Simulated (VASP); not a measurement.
Method: PBE GGA, VASP's PBE PAW potentials (set 64) (plane waves; VASP).

Input for VASP

### KPOINTS
```
K-points
0
Gamma
7 7 7
```

**POSCAR**
```
TaRh3
1.0
  3.8697800000   0.0000000000   0.0000000000
  0.0000000000   3.8697800000   0.0000000000
  0.0000000000   0.0000000000   3.8697800000
Ta Rh
1 3
Cart
  0.0000000000   0.0000000000   0.0000000000
  0.0000000000   1.9348900000   1.9348900000
  1.9348900000   0.0000000000   1.9348900000
  1.9348900000   1.9348900000   0.0000000000
```

INCAR:
```
ALGO=Normal
EDIFF=1E-6
ENCUT=600
GGA=PE
ISIF=2
ISMEAR=1
LASPH=.TRUE.
LCHARG=.FALSE.
LMAXMIX=6
LREAL=.FALSE.
LWAVE=.FALSE.
NELM=100
PREC=Accurate
SIGMA=0.1
SYSTEM=TaRh3
```

POTCAR, in this order: Ta_pv Rh_pv (PBE.64 set). Program: vasp_std.

The run wrote:

OUTCAR:
```
 ion  position               nearest neighbor table
   1  0.000  0.000  0.000-   2 2.74   3 2.74   4 2.74   2 2.74   3 2.74   2 2.74   4 2.74   2 2.74
                             3 2.74   4 2.74   3 2.74   4 2.74
   2  0.000  0.500  0.500-   1 2.74   3 2.74   4 2.74   1 2.74   4 2.74   1 2.74   3 2.74   1 2.74
                             3 2.74   4 2.74   4 2.74   3 2.74
   3  0.500  0.000  0.500-   1 2.74   2 2.74   4 2.74   1 2.74   4 2.74   2 2.74   4 2.74   4 2.74
                             1 2.74   2 2.74   1 2.74   2 2.74
   4  0.500  0.500  0.000-   1 2.74   2 2.74   3 2.74   2 2.74   3 2.74   1 2.74   3 2.74   3 2.74
                             1 2.74   2 2.74   2 2.74   1 2.74
  LATTYP: Found a simple cubic cell.
 ALAT       =     3.8697800000
 Subroutine PRICEL returns:
 Original cell was already a primitive cell.
 Subroutine GETGRP returns: Found 48 space group operations
The static configuration has the point symmetry O_h .
The dynamic configuration has the point symmetry O_h .
 Subroutine INISYM returns: Found 48 space group operations
 Subroutine IBZKPT returns following result:
 Found     20 irreducible k-points:

 Following reciprocal coordinates:
            Coordinates               Weight
  0.000000  0.000000  0.000000      1.000000
  0.142857  0.000000  0.000000      6.000000
  0.285714  0.000000  0.000000      6.000000
...
```

File OSZICAR:
```
       N       E                     dE             d eps       ncg     rms          rms(c)
DAV:   1     0.731734423003E+03    0.73173E+03   -0.37153E+04  1320   0.215E+03
DAV:   2    -0.108796269690E+02   -0.74261E+03   -0.73158E+03  1424   0.627E+02
DAV:   3    -0.376307427277E+02   -0.26751E+02   -0.25989E+02  1497   0.118E+02
DAV:   4    -0.381651722337E+02   -0.53443E+00   -0.53257E+00  1500   0.156E+01
DAV:   5    -0.381731566190E+02   -0.79844E-02   -0.77810E-02  1566   0.187E+00    0.218E+01
DAV:   6    -0.362923063700E+02    0.18809E+01   -0.48721E+00  1467   0.167E+01    0.849E+00
DAV:   7    -0.360898622600E+02    0.20244E+00   -0.18964E+00  1564   0.598E+00    0.298E+00
DAV:   8    -0.359988593865E+02    0.91003E-01   -0.49974E-01  1699   0.396E+00    0.126E+00
DAV:   9    -0.359918765930E+02    0.69828E-02   -0.20176E-02  1440   0.115E+00    0.119E-01
DAV:  10    -0.359919156219E+02   -0.39029E-04   -0.45684E-04  1529   0.147E-01    0.664E-02
DAV:  11    -0.359919363229E+02   -0.20701E-04   -0.63899E-05  1455   0.562E-02    0.162E-02
DAV:  12    -0.359919324287E+02    0.38942E-05   -0.67375E-06  1386   0.203E-02    0.816E-03
DAV:  13    -0.359919314913E+02    0.93742E-06   -0.49576E-07   704   0.628E-03
   1 F= -.35991931E+02 E0= -.35990821E+02  d E =-.333065E-02
```

File OUTCAR:
```
------------------------ aborting loop because EDIFF is reached ----------------------------------------
  FORCE on cell =-STRESS in cart. coord.  units (eV):
  Direction    XX          YY          ZZ          XY          YZ          ZX
  --------------------------------------------------------------------------------------
  Total        1.6876742      1.6876742      1.6876742      0.0000000      0.0000000     -0.0000000
  in kB       46.6595319     46.6595319     46.6595319      0.0000000      0.0000000     -0.0000000
  external PRESSURE =      46.6595319 kB  Pullay stress =       0.0000000 kB
  volume of cell :       57.95
      direct lattice vectors                 reciprocal lattice vectors
     3.869780000  0.000000000  0.000000000     0.258412623  0.000000000  0.000000000
     0.000000000  3.869780000  0.000000000     0.000000000  0.258412623  0.000000000
     0.000000000  0.000000000  3.869780000     0.000000000  0.000000000  0.258412623
 POSITION                                       TOTAL-FORCE (eV/Angst)
 -----------------------------------------------------------------------------------
      0.00000      0.00000      0.00000         0.000000      0.000000      0.000000
      0.00000      1.93489      1.93489         0.000000      0.000000      0.000000
      1.93489      0.00000      1.93489         0.000000      0.000000      0.000000
      1.93489      1.93489      0.00000         0.000000      0.000000      0.000000
 -----------------------------------------------------------------------------------
    total drift:                                0.000000     -0.000000     -0.000000
  FREE ENERGIE OF THE ION-ELECTRON SYSTEM (eV)
  ---------------------------------------------------
  free  energy   TOTEN  =       -35.9919314913 eV

  energy  without entropy=      -35.9886008452  energy(sigma->0) =      -35.99082128
```
(Selected blocks of OUTCAR.)

The structure comes from a computed database's TaRh3 entry (Pm-3m); how it stands against other phases isn't given here. The cell was not relaxed at this level. The run is one of a series of settings (ENCUT = 600 against the base run), some of them coarse on purpose.
